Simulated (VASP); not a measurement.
# LiAlH4 (P6/mmm) in VASP: further runs, part 2 of 2

VASP 6.6.1. Earlier steps stand in the parts before.

### Step 3. Relaxation of cell and atoms, PBE (random cell by space group and Wyckoff sites (P6/mmm, No. 191))

File INCAR:

```
PREC     = Accurate       # precision mode
ENCUT    = 600            # plane-wave cutoff, eV
EDIFF    = 1E-6           # SCF threshold, eV
ISMEAR   = 0              # smearing method
SIGMA    = 0.1            # smearing width, eV
LREAL    = F              # projectors in reciprocal space
LASPH    = T              # aspherical terms in the spheres
NELM     = 100            # most SCF steps
ALGO     = Normal         # electronic algorithm
ISIF     = 3              # what is computed and relaxed
LWAVE    = F              # write WAVECAR
LCHARG   = F              # write CHGCAR
GGA      = PE             # functional
IBRION   = 2              # ionic algorithm
NSW      = 100            # ionic steps
EDIFFG   = -0.01          # ionic threshold
```

File KPOINTS:

```
regular mesh
0
Gamma
  12 12 8
```

File POSCAR:

```
LiAlH4
1.0
    3.4621111612      0.0000000000      0.0000000000
   -1.7310555806      2.9982762163      0.0000000000
    0.0000000000      0.0000000000      5.6708115098
Li Al H
1 1 4
Direct
    0.0000000000      0.0000000000      0.5000000000
    0.0000000000      0.0000000000      0.0000000000
    0.3333333333      0.6666666667      0.4279498215
    0.6666666667      0.3333333333      0.4279498215
    0.6666666667      0.3333333333      0.5720501785
    0.3333333333      0.6666666667      0.5720501785
```

Potentials or basis: VASP PAW PBE potentials, release 64 (Li_sv, Al, H).

The run is started by

```bash
> cat potpaw_PBE.64/Li_sv/POTCAR potpaw_PBE.64/Al/POTCAR potpaw_PBE.64/H/POTCAR > POTCAR
> mpirun -np 1 vasp_std > vasp.out
```

OUTCAR:

```text
PREC = Accurate
   ENCUT = 600
   EDIFF = 1E-6
   ISMEAR = 0
   LREAL = F
   LASPH = T
   NELM = 100
   ISIF = 3
   GGA = PE
   IBRION = 2
   NSW = 100
   EDIFFG = -0.01

 ion  position               nearest neighbor table
   1  0.000  0.000  0.500-   2 2.84   2 2.84
   2  0.000  0.000  0.000-   1 2.84   1 2.84
   3  0.333  0.667  0.428-   6 0.82
   4  0.667  0.333  0.428-   5 0.82
   5  0.667  0.333  0.572-   4 0.82
   6  0.333  0.667  0.572-   3 0.82

  LATTYP: Found a hexagonal cell.
 ALAT       =     3.4621111612
 C/A-ratio  =     1.6379634407

  Lattice vectors:

 A1 = (   3.4621111612,   0.0000000000,   0.0000000000)
 A2 = (  -1.7310555806,   2.9982762163,   0.0000000000)
 A3 = (   0.0000000000,   0.0000000000,   5.6708115098)

Analysis of symmetry for initial positions (statically):
=====================================================================
 Subroutine PRICEL returns:
 Original cell was already a primitive cell.

 Routine SETGRP: Setting up the symmetry group for a
 hexagonal supercell.

 Subroutine GETGRP returns: Found 24 space group operations
 (whereof 24 operations were pure point group operations)
 out of a pool of 24 trial point group operations.

The static configuration has the point symmetry D_6h.

Analysis of symmetry for dynamics (positions and initial velocities):
=====================================================================
 Subroutine PRICEL returns:
 Original cell was already a primitive cell.

 Routine SETGRP: Setting up the symmetry group for a
 hexagonal supercell.

 Subroutine GETGRP returns: Found 24 space group operations
 (whereof 24 operations were pure point group operations)
 out of a pool of 24 trial point group operations.

The dynamic configuration has the point symmetry D_6h.
[... 134 lines left out ...]
   AEXX    =    0.0000 exact exchange contribution
   IVDW    =     0    specifies the selected vdW correction
   LEPSILON=     F    determine dielectric tensor
   LRPA    =     F    only Hartree local field effects (RPA)
 conjugate gradient relaxation of ions
 non-spin polarized calculation
 Gauss-broadening in eV      SIGMA  =   0.10
  energy-cutoff  :      600.00
  volume of cell :       58.87
 maximum number of plane-waves:      1984
 NGX is ok and might be reduce to    28
   NGX = 13   NGY = 13   NGZ = 23

--------------------------------------- Ionic step        1  -------------------------------------------

 number of electron      10.0000003 magnetization

 Free energy of the ion-electron system (eV)
  ---------------------------------------------------
  ext. energy  EPLUGINS =         0.00000000
  ---------------------------------------------------
  free energy    TOTEN  =       -17.48783346 eV

  energy without entropy =      -17.48108202  energy(sigma->0) =      -17.48445774

------------------------ aborting loop because EDIFF is reached ----------------------------------------

  FORCE on cell =-STRESS in cart. coord.  units (eV):
  Direction    XX          YY          ZZ          XY          YZ          ZX
  --------------------------------------------------------------------------------------
  -------------------------------------------------------------------------------------
  Total       -0.2831447     -0.2831447      0.4501526      0.0000000     -0.0000000      0.0000000
  in kB       -7.7065707     -7.7065707     12.2521542      0.0000000     -0.0000000      0.0000000
  external PRESSURE =      -1.0536624 kB  Pullay stress =       0.0000000 kB
[... 147 lines left out ...]
--------------------------------------- Ionic step        5  -------------------------------------------

 number of electron       9.9999999 magnetization

 Free energy of the ion-electron system (eV)
  ---------------------------------------------------
  ext. energy  EPLUGINS =         0.00000000
  ---------------------------------------------------
  free energy    TOTEN  =       -17.49658803 eV

  energy without entropy =      -17.49125619  energy(sigma->0) =      -17.49392211

 E-fermi :   2.7670     XC(G=0):  -8.4401

 val. band max:        2.7472547226   @ k =   0.0833  -0.0000   0.5000
 cond. band min:       2.7763814358   @ k =   0.4167   0.0833   0.1250
 fundamental gap:      0.0291267132
 Fermi energy:         2.7670073704

 k-point     1 :       0.0000    0.0000    0.0000
  band No.  band energies     occupation
      1     -45.0053      2.00000
      2      -9.1458      2.00000
      3      -3.2100      2.00000
      4      -1.7802      2.00000
      5      -0.8526      2.00000
      6       8.7570      0.00000
      7       9.3862      0.00000
      8       9.3862      0.00000
      9       9.4724      0.00000
[... 265 lines left out ...]
 k-point    24 :       0.3333    0.0000    0.1250
  band No.  band energies     occupation
      1     -45.0015      2.00000
      2      -8.0881      2.00000
      3      -4.0162      2.00000
      4      -1.7201      2.00000
      5       1.2531      2.00000
      6       3.5125      0.00000
      7       6.1884      0.00000
      8       6.6838      0.00000
      9       8.2163      0.00000

 [... further k-points ...]
[... 5 lines left out ...]
  --------------------------------------------------------------------------------------
  -------------------------------------------------------------------------------------
  Total       -0.0049698     -0.0049698      0.0062586      0.0000000     -0.0000000      0.0000000
  in kB       -0.1356049     -0.1356049      0.1707697      0.0000000     -0.0000000      0.0000000
  external PRESSURE =      -0.0334800 kB  Pullay stress =       0.0000000 kB
[... 21 lines left out ...]
  FREE ENERGIE OF THE ION-ELECTRON SYSTEM (eV)
  ---------------------------------------------------
  free  energy   TOTEN  =       -17.4965880273 eV

  energy  without entropy=      -17.4912561930  energy(sigma->0) =      -17.49392211

 reached required accuracy - stopping structural energy minimisation
```

CONTCAR:

```text
LiAlH4
   1.00000000000000
     3.4244525450956140   -0.0000000000000000    0.0000000000000000
    -1.7122262725478070    2.9656628980830448   -0.0000000000000000
     0.0000000000000000   -0.0000000000000000    5.7817956721559423
  Li              Al              H
     1     1     4
Direct
     0.0000000000000000    1.0000000000000000    0.5000000000000000
     0.0000000000000000    1.0000000000000000    1.0000000000000000
     0.3333333332999970    0.6666666667000030    0.4295631604748323
     0.6666666667000030    0.3333333332999970    0.4295631604748323
     0.6666666667000030    0.3333333332999970    0.5704368395251678
     0.3333333332999970    0.6666666667000030    0.5704368395251678

  0.00000000E+00  0.00000000E+00  0.00000000E+00
  0.00000000E+00  0.00000000E+00  0.00000000E+00
  0.00000000E+00  0.00000000E+00  0.00000000E+00
  0.00000000E+00  0.00000000E+00  0.00000000E+00
  0.00000000E+00  0.00000000E+00  0.00000000E+00
  0.00000000E+00  0.00000000E+00  0.00000000E+00
```

It took 1.9 min on 1 thread of Intel Xeon Platinum 8488C (Sapphire Rapids), shared host; peak memory 0.23 GiB.

What came out:

```
Free energy                            : -17.4966 eV
Relaxed volume                         : 9.79 Å³/atom
Relaxed cell                           : a = 3.424 Å, b = 3.424 Å, c = 5.782 Å, α = 90.00°, β = 90.00°, γ = 120.00°
Space group after relaxing (to 0.05 Å) : P6/mmm (No. 191)
Energy gained by relaxing              : 1.5 meV/atom
Ionic steps                            : 5
Pressure after relaxing                : 0.0 GPa
Largest force after relaxing           : 0.004 eV/Å
Band gap on the k mesh                 : none (metal or under the smearing width)
```

Forces on the atoms (eV/Å):
```
Li   0.000  0.000  0.000
Al   0.000  0.000  0.000
H    0.000  0.000  0.004
H    0.000  0.000  0.004
H    0.000  0.000 -0.004
H    0.000  0.000 -0.004
```

The path:
| step | energy change (eV) | largest force (eV/Å) | pressure (GPa) | volume (Å³) |
| --- | --- | --- | --- | --- |
| 1 | 0.0000 | 0.0669 | -0.11 | 58.87 |
| 2 | -0.0032 | 0.0054 | 0.02 | 58.81 |
| 3 | -0.0060 | 0.1685 | 0.32 | 58.68 |
| 4 | -0.0076 | 0.1092 | 0.21 | 58.70 |
| 5 | -0.0088 | 0.0042 | 0.00 | 58.72 |

Final structure:
```
Li Al H
1.0
     3.42445    0.00000    0.00000
    -1.71223    2.96566    0.00000
     0.00000    0.00000    5.78180
Li Al H
1 1 4
Direct
  0.00000 0.00000 0.50000
  0.00000 0.00000 0.00000
  0.33333 0.66667 0.42956
  0.66667 0.33333 0.42956
  0.66667 0.33333 0.57044
  0.33333 0.66667 0.57044
```

Levels at points of the mesh, in eV from the Fermi level:
```tsv
k point	band 2	band 3	band 4	band 5	band 6	band 7	band 8	band 9
(0.00, 0.00, 0.00)	-11.91	-5.98	-4.55	-3.62	5.99	6.62	6.62	6.71
(0.50, 0.00, 0.00)	-10.18	-7.84	-2.89	-1.32	0.07	0.82	3.42	4.85
(0.00, 0.00, 0.50)	-11.84	-6.94	-4.54	-0.09	0.34	7.44	7.44	7.62
(0.50, 0.00, 0.50)	-10.15	-7.80	-3.36	-2.22	1.15	3.99	4.08	4.63
```

Caveat: the cutoff is under 1.25 times the usual one of these potentials, so pressure, stress and relaxed cells hold a basis-set (Pulay) error.
